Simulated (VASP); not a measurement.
Input:

```
CELL_PARAMETERS angstrom
      0.00000     2.34243     2.30342
      2.29215     0.00000     2.30342
      2.29215     2.34243     0.00000
ATOMIC_POSITIONS crystal
  Na 0.00000 0.00000 0.00000
  F  0.48557 0.51443 0.51443
```

Method: PBE GGA, VASP's PBE PAW potentials (set 64) (plane waves; VASP). Numerical set-up: 520 eV cut-off, 9×9×9 Γ-centred mesh, Gaussian smearing of 0.050 eV, potentials Na_pv F.

Q: Give the stress tensor in GPa (positive for a compressed cell).

A: 
```
3.75  0.00  0.00
0.00  1.21  0.00
0.00  0.00  2.67
```
The pressure is its mean diagonal, 2.54 GPa.

The compound is NaF in the rock salt structure. The cell was not relaxed at this level, atoms are displaced from their ideal sites.
